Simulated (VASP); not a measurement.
VASP runs on Re (hcp) share one base input (PBE GGA, plane waves, VASP's PBE PAW potentials (set 64)) and change the settings named in each case.

File POSCAR:
```
Re
2.7086290
  0.4983229523  -0.8669913820   0.0000000000
  0.4983229523   0.8669913820   0.0000000000
  0.0000000000   0.0000000000   1.6427118664
Re
2
Direct
  0.3333330000   0.6666670000   0.2500000000
  0.6829170000   0.3495830000   0.7500000000
```

**INCAR**
```
! general
SYSTEM  = Re
PREC    = Accurate
ENCUT   = 400
LREAL   = .FALSE.
LASPH   = .TRUE.

! electronic loop
EDIFF   = 1E-6
NELM    = 100
ALGO    = Normal
LMAXMIX = 6

! smearing
ISMEAR  = 1
SIGMA   = 0.1

! functional
GGA     = PE

! ions
ISIF    = 2

! output
LWAVE   = .FALSE.
LCHARG  = .FALSE.
```

**KPOINTS**
```
Automatic mesh
0
G
 14 14 8
0 0 0
```

POTCAR, in this order: Re (PBE.64 set). Program: vasp_std.

| change | irreducible k-points |
|---|---|
| base run | 500 |
| ISYM = -1 | 1568 |
| ISYM = 0 | 788 |
| ISYM = 1 | 500 |
| SYMPREC = 1E-3 | 500 |
 Unless said otherwise, spin-orbit coupling is left out, though it shifts the bands of the heavy elements here.

Left out are runs that ran out of time, are held back, or changed the cell or the kind of run, fixed moments of cells without a moment, rows past the twelfth, gaps on odd meshes, pressures of charged cells and columns that move by less than the noise.

The compound is Re in the hcp structure. The cell was not relaxed at this level, it is distorted from the ideal structure.
